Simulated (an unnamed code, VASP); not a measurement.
# Cross-check of Sn37H28 (Sn wire along [100], 37 atoms a period, H-terminated) between VASP and the unnamed code

Wanted: the spread between two codes on one cell, functional and k mesh. The cell is taken from a series of runs on this material, whose earlier steps may have relaxed, scaled, displaced or heated it; both programs get it as it stands.

Method: plane waves, with VASP 6.6.1 beside it; PBE, in the unnamed code.

### 1. The structure

The cell holds 65 atoms: 37 Sn and 28 H. Its edges and angles: a = 22.121 Å, b = 22.121 Å, c = 6.662 Å, α = 90.0°, β = 90.0°, γ = 90.0°. Vacuum lies along a and b. The structure's axis is c.

### 2. The unnamed code: single point, PBE

The unnamed code runs on its PAW soft_1 files.

With cell and atoms fixed, the geometry can't cause a difference; cores, projectors, grids and the points listed under the comparison can.

input.yaml

```yaml
crystal:
  lattice:
    - [22.121, 0.0, 0.0]
    - [0.0, 22.121, 0.0]
    - [0.0, 0.0, 6.6620129145]
  atoms:
    - { symbol: Sn, position: [0.203163143, 0.5, 0.0] }
    - { symbol: Sn, position: [0.350911944, 0.350911944, 0.001059084] }
    - { symbol: Sn, position: [0.350911944, 0.649088056, 0.998940916] }
    - { symbol: Sn, position: [0.5, 0.203163143, 0.0] }
    - { symbol: Sn, position: [0.5, 0.5, 0.0] }
    - { symbol: Sn, position: [0.5, 0.796836857, 0.0] }
    - { symbol: Sn, position: [0.649088056, 0.350911944, 0.998940916] }
    - { symbol: Sn, position: [0.649088056, 0.649088056, 0.001059084] }
    - { symbol: Sn, position: [0.796836857, 0.5, 0.0] }
    - { symbol: H, position: [0.231180849, 0.231180849, 0.103375435] }
    - { symbol: H, position: [0.768819151, 0.768819151, 0.103375435] }
    - { symbol: H, position: [0.156258688, 0.45548537, 0.147119052] }
    - { symbol: H, position: [0.45548537, 0.156258688, 0.147119052] }
    - { symbol: H, position: [0.54451463, 0.843741312, 0.147119052] }
    - { symbol: H, position: [0.843741312, 0.54451463, 0.147119052] }
    - { symbol: Sn, position: [0.276801459, 0.276801459, 0.252990106] }
    - { symbol: Sn, position: [0.27577145, 0.575166382, 0.249340604] }
    - { symbol: Sn, position: [0.425319513, 0.425319513, 0.251146481] }
    - { symbol: Sn, position: [0.424833618, 0.72422855, 0.249340604] }
    - { symbol: Sn, position: [0.575166382, 0.27577145, 0.249340604] }
    - { symbol: Sn, position: [0.574680487, 0.574680487, 0.251146481] }
    - { symbol: Sn, position: [0.72422855, 0.424833618, 0.249340604] }
    - { symbol: Sn, position: [0.723198541, 0.723198541, 0.252990106] }
    - { symbol: H, position: [0.145738471, 0.382892102, 0.398927617] }
    - { symbol: H, position: [0.168773279, 0.705935866, 0.315161687] }
    - { symbol: H, position: [0.294064134, 0.831226721, 0.315161687] }
    - { symbol: H, position: [0.382892102, 0.145738471, 0.398927617] }
    - { symbol: H, position: [0.617107898, 0.854261529, 0.398927617] }
    - { symbol: H, position: [0.705935866, 0.168773279, 0.315161687] }
    - { symbol: H, position: [0.831226721, 0.294064134, 0.315161687] }
    - { symbol: H, position: [0.854261529, 0.617107898, 0.398927617] }
    - { symbol: Sn, position: [0.203150433, 0.34424309, 0.520209824] }
    - { symbol: Sn, position: [0.203150433, 0.65575691, 0.479790176] }
    - { symbol: Sn, position: [0.34424309, 0.203150433, 0.520209824] }
    - { symbol: Sn, position: [0.349893752, 0.5, 0.5] }
    - { symbol: Sn, position: [0.34424309, 0.796849567, 0.479790176] }
    - { symbol: Sn, position: [0.5, 0.349893752, 0.5] }
    - { symbol: Sn, position: [0.5, 0.650106248, 0.5] }
    - { symbol: Sn, position: [0.65575691, 0.203150433, 0.479790176] }
    - { symbol: Sn, position: [0.650106248, 0.5, 0.5] }
    - { symbol: Sn, position: [0.65575691, 0.796849567, 0.520209824] }
    - { symbol: Sn, position: [0.796849567, 0.34424309, 0.479790176] }
    - { symbol: Sn, position: [0.796849567, 0.65575691, 0.520209824] }
    - { symbol: H, position: [0.168773279, 0.294064134, 0.684838313] }
    - { symbol: H, position: [0.145738471, 0.617107898, 0.601072383] }
    - { symbol: H, position: [0.294064134, 0.168773279, 0.684838313] }
    - { symbol: H, position: [0.382892102, 0.854261529, 0.601072383] }
    - { symbol: H, position: [0.617107898, 0.145738471, 0.601072383] }
    - { symbol: H, position: [0.705935866, 0.831226721, 0.684838313] }
    - { symbol: H, position: [0.854261529, 0.382892102, 0.601072383] }
    - { symbol: H, position: [0.831226721, 0.705935866, 0.684838313] }
    - { symbol: Sn, position: [0.27577145, 0.424833618, 0.750659396] }
    - { symbol: Sn, position: [0.276801459, 0.723198541, 0.747009894] }
    - { symbol: Sn, position: [0.424833618, 0.27577145, 0.750659396] }
    - { symbol: Sn, position: [0.425319513, 0.574680487, 0.748853519] }
    - { symbol: Sn, position: [0.574680487, 0.425319513, 0.748853519] }
    - { symbol: Sn, position: [0.575166382, 0.72422855, 0.750659396] }
    - { symbol: Sn, position: [0.723198541, 0.276801459, 0.747009894] }
    - { symbol: Sn, position: [0.72422855, 0.575166382, 0.750659396] }
    - { symbol: H, position: [0.156258688, 0.54451463, 0.852880948] }
    - { symbol: H, position: [0.45548537, 0.843741312, 0.852880948] }
    - { symbol: H, position: [0.54451463, 0.156258688, 0.852880948] }
    - { symbol: H, position: [0.843741312, 0.45548537, 0.852880948] }
    - { symbol: H, position: [0.231180849, 0.768819151, 0.896624565] }
    - { symbol: H, position: [0.768819151, 0.231180849, 0.896624565] }
kpoints:
  mp_grid: { grid: [1, 1, 13] }
  band_path: { path: ["Γ", Z], npoints: 90 }
scf:
  occupations: { method: fermi_dirac, width: 0.05 }
hamiltonian:
  xc: pbe
  pseudopotentials: { kind: paw, paw: { folder: soft_1 } }
output:
  dos: { e_range: [-5, 4] }
  write_potential: true
  write_density: true
  volumetric_format: npy
```

Started as:

```bash
$ dft run input.yaml --threads 16 --pin off --max-ram 61440MiB --backend cuda --events-out ev --progress --plain --runs-dir out --max-vram 78GiB
```

Numbers of over 12 decimals in the logs are rounded to 6 here.

Output:

```text
Engine: dft, aarch64-unknown-linux-gnu
Pseudopotentials: kind: paw
Pseudopotential: Sn, paw, valence charge 14, recommended cutoff 420 eV (normal), soft_1/Sn.paw
Pseudopotential: H, paw, valence charge 1, recommended cutoff 420 eV (normal), soft_1/H.paw
Functional definition: PBE
  parameter kappa = 0.804
  parameter beta = 0.066725
  exchange = pbe_x(kappa = kappa, mu = beta*pi^2/3)
  correlation = pbe_c(beta = beta)
[...]
Crystal: 65 atoms, lattice volume = 3259.980 Å³
Basis set: ecut = 420 eV, 63687 PW (Γ)
Bands: 338, of which v1, the nominal top of the filled ones, is band 273 counted from 1 (272 counted from 0)
Symmetry: 8 space group operations
Space group: P-42m (ITA 111), of the structure as read, at distance tolerance 1.5e-4 Å
k-points: 7 of 13
Non-local potential: Sn, projectors of the file, l = 0: 2, l = 1: 2, l = 2: 2, l = 3: 1
Non-local potential: H, projectors of the file, l = 0: 2, l = 1: 1
PAW form: soft (Blöchl's): semilocal exchange-correlation on the pseudo side does not see the compensation charge
PAW one-centre angular grid: Sn, 590 points (default); XC on 64 Gauss nodes
PAW one-centre angular grid: H, 110 points (default); XC on 64 Gauss nodes
Initial density: superposition of atomic densities (neutral atoms: chi_scale 0, normalization atom)
Initial wavefunctions: pseudopotential atomic-orbital guess
[...]
Functional: x = pbe(κ = 0.804, μ = 0.219515), c = pbe(β = 0.066725)
SCF iter   1: F=—  HF=-223339.157410 eV  |F-HF|=—  |Δ(HF+E_count)|=         —  Δρ=2.94e-2  dr2=3.00e1  ethr=3.10e-3  ⟨swp⟩=6.3  Hψ=10343  notcnv=0  defer=143
preconditioner: auto → Resta (q_TF=auto, 2.026 Å⁻¹)  ε∞=2.2  [insulator: Δε(μ)=0.841 eV  Ē_g=7.770 eV  σ=0.050 eV  W_gap=1.00  n_scr=444 (ndim 8)  ℏωp=8.6 eV  f_vac=0.464  D(μ)=0.00/eV (n_scr^D=0)  ε∞_Penn≈2.2  vacuum switching on, ρ_ref=4.4e-3 e/Å³]
SCF iter   2: F=—  HF=-223332.617651 eV  |F-HF|=—  |Δ(HF+E_count)|=    6.54e0  Δρ=1.20e-2  dr2=7.65e0  ethr=3.10e-3  ⟨swp⟩=2.3  Hψ=3192  notcnv=0  defer=376
SCF iter   3: F=—  HF=-223331.800853 eV  |F-HF|=—  |Δ(HF+E_count)|=   8.17e-1  Δρ=5.33e-3  dr2=5.78e0  ethr=1.40e-3  ⟨swp⟩=3.0  Hψ=3276  notcnv=0  defer=358
SCF iter   4: F=—  HF=-223331.143932 eV  |F-HF|=—  |Δ(HF+E_count)|=   6.57e-1  Δρ=1.70e-3  dr2=4.24e-1  ethr=1.06e-3  ⟨swp⟩=3.0  Hψ=2902  notcnv=0  defer=359
SCF iter   5: F=—  HF=-223331.130755 eV  |F-HF|=—  |Δ(HF+E_count)|=   1.32e-2  Δρ=6.61e-4  dr2=2.23e-2  ethr=7.76e-5  ⟨swp⟩=2.7  Hψ=2792  notcnv=0  defer=355
SCF iter   6: F=—  HF=-223331.145433 eV  |F-HF|=—  |Δ(HF+E_count)|=   1.47e-2  Δρ=2.52e-4  dr2=2.64e-3  ethr=4.09e-6  ⟨swp⟩=2.0  Hψ=2627  notcnv=0  defer=355
[...]
SCF iter   9: F=—  HF=-223331.148388 eV  |F-HF|=—  |Δ(HF+E_count)|=   1.92e-3  Δρ=8.33e-6  dr2=4.92e-6  ethr=4.69e-9  ⟨swp⟩=2.9  Hψ=4015  notcnv=0  defer=355
SCF iter  10: F=—  HF=-223331.148393 eV  |F-HF|=—  |Δ(HF+E_count)|=   4.52e-6  Δρ=2.92e-6  dr2=5.19e-7  ethr=9.01e-10  ⟨swp⟩=2.7  Hψ=3850  notcnv=0  defer=355
SCF iter  11: F=-223331.148394 eV  HF=-223331.148394 eV  |F-HF|=3.09e-8  |Δ(HF+E_count)|=   7.38e-7  Δρ=7.85e-7  dr2=4.07e-8  ethr=1.83e-11  ⟨swp⟩=16.0  Hψ=11942  notcnv=0
SCF 1 converged in 11 iterations: F = -223331.148394 eV  dr2 = 4.07e-8
  greatest PAW one-centre occupation: 0.991 electrons in one spin orbital (limit 2), on the Sn atom at site 41 (counted from 0), in its partial waves of l = 2
NSCF: frozen V_eff on 91 k-points
[...]
SCF converged after 11 iterations
[...]
k-point 6: bands = ["-21.1779", "-21.1748", "-21.1748", "-21.1727", "-21.1616", "-21.1616", "-21.1594", "-21.1568", "-21.1562", "-21.1553", "-21.1553", "-21.1439", "-21.1386", "-21.1358", "-21.1358", "-21.1263", "-21.1243", "-21.1243", "-21.1206", "-21.1145", "-21.1134", "-21.1121", "-21.1121", "-21.0935", "-21.0875", "-21.0868", "-21.0868", "-21.0860", "-21.0811", "-21.0798", "-21.0798", "-21.0781", "-21.0704", "- [...]
```

The job ended after 37 s (1 × NVIDIA GB200 (shared by up to 2 runs) with 16 threads of Arm Neoverse V2, shared host; peak memory 4.1 GiB).

The column dr2 measures how far the density is from self-consistency, as an energy; F and HF (Harris–Foulkes) agree once it is small.

### 3. VASP: single point, PBE

The same cell, functional, mesh and smearing now go to VASP, with its own data sets.

Lines of VASP's logs that name or quote its potential files are left out.

INCAR

```
SYSTEM = Sn37H28
PREC = Accurate
ENCUT = 400
EDIFF = 1E-06
NELM = 120
ISMEAR = -1
SIGMA = 0.05
LREAL = Auto
ALGO = Normal
GGA = PE
NBANDS = 320
LORBIT = 11
LWAVE = .FALSE.
LCHARG = .FALSE.
ISIF = 2
LASPH = .TRUE.
GGA_COMPAT = .FALSE.
EFERMI = MIDGAP
KPAR = 4
```

POSCAR

```
Sn37H28
1.0
   22.1210000000      0.0000000000      0.0000000000
    0.0000000000     22.1210000000      0.0000000000
    0.0000000000      0.0000000000      6.6620129145
Sn H
37 28
Direct
    0.2031631430      0.5000000000      0.0000000000
    0.3509119440      0.3509119440      0.0010590840
    0.3509119440      0.6490880560      0.9989409160
    0.5000000000      0.2031631430      0.0000000000
    0.5000000000      0.5000000000      0.0000000000
    0.5000000000      0.7968368570      0.0000000000
    0.6490880560      0.3509119440      0.9989409160
    0.6490880560      0.6490880560      0.0010590840
    0.7968368570      0.5000000000      0.0000000000
    0.2768014590      0.2768014590      0.2529901060
    0.2757714500      0.5751663820      0.2493406040
    0.4253195130      0.4253195130      0.2511464810
    0.4248336180      0.7242285500      0.2493406040
    0.5751663820      0.2757714500      0.2493406040
    0.5746804870      0.5746804870      0.2511464810
    0.7242285500      0.4248336180      0.2493406040
    0.7231985410      0.7231985410      0.2529901060
    0.2031504330      0.3442430900      0.5202098240
    0.2031504330      0.6557569100      0.4797901760
    0.3442430900      0.2031504330      0.5202098240
    0.3498937520      0.5000000000      0.5000000000
    0.3442430900      0.7968495670      0.4797901760
    0.5000000000      0.3498937520      0.5000000000
    0.5000000000      0.6501062480      0.5000000000
    0.6557569100      0.2031504330      0.4797901760
    0.6501062480      0.5000000000      0.5000000000
    0.6557569100      0.7968495670      0.5202098240
    0.7968495670      0.3442430900      0.4797901760
    0.7968495670      0.6557569100      0.5202098240
    0.2757714500      0.4248336180      0.7506593960
    0.2768014590      0.7231985410      0.7470098940
    0.4248336180      0.2757714500      0.7506593960
    0.4253195130      0.5746804870      0.7488535190
    0.5746804870      0.4253195130      0.7488535190
    0.5751663820      0.7242285500      0.7506593960
    0.7231985410      0.2768014590      0.7470098940
    0.7242285500      0.5751663820      0.7506593960
    0.2311808490      0.2311808490      0.1033754350
    0.7688191510      0.7688191510      0.1033754350
    0.1562586880      0.4554853700      0.1471190520
    0.4554853700      0.1562586880      0.1471190520
    0.5445146300      0.8437413120      0.1471190520
    0.8437413120      0.5445146300      0.1471190520
    0.1457384710      0.3828921020      0.3989276170
    0.1687732790      0.7059358660      0.3151616870
    0.2940641340      0.8312267210      0.3151616870
    0.3828921020      0.1457384710      0.3989276170
    0.6171078980      0.8542615290      0.3989276170
    0.7059358660      0.1687732790      0.3151616870
    0.8312267210      0.2940641340      0.3151616870
    0.8542615290      0.6171078980      0.3989276170
    0.1687732790      0.2940641340      0.6848383130
    0.1457384710      0.6171078980      0.6010723830
    0.2940641340      0.1687732790      0.6848383130
    0.3828921020      0.8542615290      0.6010723830
    0.6171078980      0.1457384710      0.6010723830
    0.7059358660      0.8312267210      0.6848383130
    0.8542615290      0.3828921020      0.6010723830
    0.8312267210      0.7059358660      0.6848383130
    0.1562586880      0.5445146300      0.8528809480
    0.4554853700      0.8437413120      0.8528809480
    0.5445146300      0.1562586880      0.8528809480
    0.8437413120      0.4554853700      0.8528809480
    0.2311808490      0.7688191510      0.8966245650
    0.7688191510      0.2311808490      0.8966245650
```

KPOINTS

```
Automatic mesh
0
Gamma
1 1 13
0 0 0
```

Potentials, in the order of the species: Sn_d and H (PBE family, release 64).

Started as:

```bash
$ mpirun -np 8 vasp_std
```

Output:

```text
[banner, memory and clock lines left out]
running    8 mpi-ranks, on    1 nodes
[...]
|                                                                             |
|           W    W    AA    RRRRR   N    N  II  N    N   GGGG   !!!           |
|           W    W   A  A   R    R  NN   N  II  NN   N  G    G  !!!           |
|           W    W  A    A  R    R  N N  N  II  N N  N  G       !!!           |
|           W WW W  AAAAAA  RRRRR   N  N N  II  N  N N  G  GGG   !            |
|           WW  WW  A    A  R   R   N   NN  II  N   NN  G    G                |
|           W    W  A    A  R    R  N    N  II  N    N   GGGG   !!!           |
|                                                                             |
|     For optimal performance we recommend to set                             |
|       NCORE = 2 up to number-of-cores-per-socket                            |
|     NCORE specifies how many cores store one orbital (NPAR=cpu/NCORE).      |
|     This setting can greatly improve the performance of VASP for DFT.       |
|     The default, NCORE=1 might be grossly inefficient on modern             |
|     multi-core architectures or massively parallel machines. Do your        |
|     Unfortunately you need to use the default for GW and RPA                |
|     calculations (for HF NCORE is supported but not extensively tested      |
|     yet).                                                                   |
|                                                                             |

 LDA part: xc-table for (Slater+PW92), standard interpolation
 POSCAR, INCAR and KPOINTS ok, starting setup
[...]
entering main loop
       N       E                     dE             d eps       ncg     rms          rms(c)
DAV:   1     0.487045368184E+04    0.48705E+04   -0.23126E+05  5008   0.149E+03
DAV:   2     0.437968517371E+03   -0.44325E+04   -0.43222E+04  4856   0.400E+02
DAV:   3    -0.192371339040E+03   -0.63034E+03   -0.62207E+03  4912   0.186E+02
DAV:   4    -0.232109481700E+03   -0.39738E+02   -0.39453E+02  5072   0.515E+01
[...]
DAV:  22    -0.225087603879E+03   -0.32570E-04   -0.16098E-06  3144   0.327E-03    0.509E-04
DAV:  23    -0.225087608539E+03   -0.46600E-05   -0.29319E-07  3008   0.131E-03    0.300E-04
DAV:  24    -0.225087609514E+03   -0.97482E-06   -0.14296E-07  2736   0.193E-03
   1 F= -.22508761E+03 E0= -.22508761E+03  d E =-.829727E-05
```

Hardware: 8 MPI ranks of Intel Xeon Platinum 8259CL at 2.50GHz (Skylake/Cascade Lake), shared host.

OUTCAR, selected parts (step 3):

```text
  Total       -2.2168366     -2.2168366     -2.1214353      0.0000000      0.0000000     -0.0000000
  in kB       -1.0895051     -1.0895051     -1.0426184      0.0000000      0.0000000     -0.0000000
  external PRESSURE =      -1.0738762 kB  Pullay stress =       0.0000000 kB

 POSITION                                       TOTAL-FORCE (eV/Angst)
 -----------------------------------------------------------------------------------
      4.49417     11.06050      0.00000        -0.017210      0.000000      0.000000
      7.76252      7.76252      0.00706         0.001293      0.001293      0.000484
      7.76252     14.35848      6.65496         0.001293     -0.001293     -0.000484
     11.06050      4.49417      0.00000        -0.000000     -0.017210      0.000000
     11.06050     11.06050      0.00000        -0.000000      0.000000      0.000000
     11.06050     17.62683      0.00000        -0.000000      0.017210      0.000000
     14.35848      7.76252      6.65496        -0.001293      0.001293     -0.000484
     14.35848     14.35848      0.00706        -0.001293     -0.001293      0.000484
     17.62683     11.06050      0.00000         0.017210      0.000000      0.000000
      6.12313      6.12313      1.68542        -0.001633     -0.001633     -0.003561
      6.10034     12.72326      1.66111        -0.007401      0.009213     -0.003754
      9.40849      9.40849      1.67314        -0.004292     -0.004292     -0.001343
      9.39774     16.02066      1.66111        -0.009213      0.007401     -0.003754
     12.72326      6.10034      1.66111         0.009213     -0.007401     -0.003754
[...]
-----------------------------------------------------------------------------------
    total drift:                                0.000005      0.000005      0.000000

  FREE ENERGIE OF THE ION-ELECTRON SYSTEM (eV)
  ---------------------------------------------------
  free  energy   TOTEN  =      -225.0876095136 eV

  energy  without entropy=     -225.0876012163  energy(sigma->0) =     -225.08760536

[... 2 further parts left out ...]
```

### 4. Comparison

Known differences besides the potentials themselves: the cutoff is 420 eV in the unnamed code and 400 eV in VASP (PREC = Accurate, projectors in real space). Total energies have different zeros and are not compared.

Both answers:

| quantity | unnamed code | VASP | difference |
| --- | --- | --- | --- |
| gap on the k mesh (eV) | 1.066 | 1.067 | 0.000 |

A gap on the mesh is an upper bound, since the band edges may lie between its points.

### 5. What came out

| Item | Value |
| --- | --- |
| difference in gap on the k mesh (single point, PBE) | -2.0e-4 eV |

The difference in gap on the k mesh is -2.0e-4 eV (single point, PBE), within the 0.08 eV picked in this series as the mark of a large difference. How closely two codes agree says nothing of how well the functional describes the real material.

[Lines on the potential files, build, host, timing and source positions are cut from VASP's logs without a mark.]

[Logs are printed without paths, hosts, clocks, repeated set-up lines and the standing remarks that a program may print on its own settings, such as how far it seeks lower states.]

[Hosts, paths, dates, database ids (printed as entryN), source tags and the programs' standing remarks are cut or masked in the printed files.]

[VASP runs that did not converge can be left out without a line of their own.]
